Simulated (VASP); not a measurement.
**BeGeP$_{2}$ (II-IV-V2 ordering on zincblende lattice): one LDA single-point calculation in two programs**

```xyz
4
Lattice="1.8381 1.0612 5.9818 -1.8381 1.0612 5.9818 0.0000 -2.1224 5.9818" Properties=species:S:1:pos:R:3 pbc="T T T"
Be    1.8381    1.0612    6.1127
Ge    0.0000    0.0000    8.8413
P     0.0000    0.0000    6.5768
P     0.0000    0.0000   15.8556
```

Datasets and cutoffs are each program's own. VASP's cell holds 26 valence electrons and the unnamed code's 26. LDA means the Perdew–Zunger form with relativistic exchange in VASP and the Perdew–Wang form in the unnamed code. The unnamed code's stress includes a Pulay correction; VASP's doesn't.

Cutoffs: 520 eV in VASP, 420 eV in the unnamed code. k meshes: 8×8×8 and 8×8×8.

|  | VASP | unnamed code |
| --- | --- | --- |
| gap between bands v and c | -0.04 eV (bands overlap: a metal) | -0.05 eV (bands overlap: a metal) |
| least direct gap | 0.46 eV | 0.43 eV |
| pressure | -2.9 GPa | -3.0 GPa |
| largest force | 0.19 eV/Å | 0.19 eV/Å |

Band v is the last that the valence electrons fill when counted band by band, and c is the next. Levels in eV from the top of v, the unnamed code:

```csv
point,v−1,v,c,c+1
Γ,0.00,0.00,0.43,2.39
L,-3.45,-1.87,1.02,3.15
B1,-2.95,-2.40,1.48,2.28
B,-2.95,-2.40,1.48,2.28
Z,-0.54,-0.54,0.98,3.16
X,-3.26,-2.37,1.38,3.19
Q,-3.26,-2.37,1.38,3.19
F,-1.60,-1.21,-0.05,0.66
```

VASP:

```tsv
point	v−1	v	c	c+1
Γ	0.00	0.00	0.46	2.39
L	-3.45	-1.87	1.03	3.15
B1	-2.95	-2.40	1.49	2.28
B	-2.95	-2.40	1.49	2.28
Z	-0.54	-0.54	0.99	3.16
X	-3.26	-2.37	1.38	3.19
Q	-3.26	-2.37	1.38	3.19
F	-1.61	-1.21	-0.04	0.66
```

Forces (eV/Å), VASP:

| atom | Fx | Fy | Fz |
| --- | --- | --- | --- |
| Be | 0.000 | 0.000 | -0.019 |
| Ge | 0.000 | 0.000 | -0.004 |
| P | 0.000 | 0.000 | -0.170 |
| P | 0.000 | 0.000 | 0.193 |

unnamed code:

| atom | Fx | Fy | Fz |
| --- | --- | --- | --- |
| Be | 0.000 | 0.000 | -0.024 |
| Ge | 0.000 | 0.000 | 0.006 |
| P | 0.000 | 0.000 | -0.176 |
| P | 0.000 | 0.000 | 0.194 |

Timing: the LDA single point behind this (4 atoms in its input) took 4.9 min of wall time on one MPI rank of Intel Xeon Platinum 8488C. The command was `mpirun -np 1 vasp_std`. The host was shared with other jobs, which can slow a run.
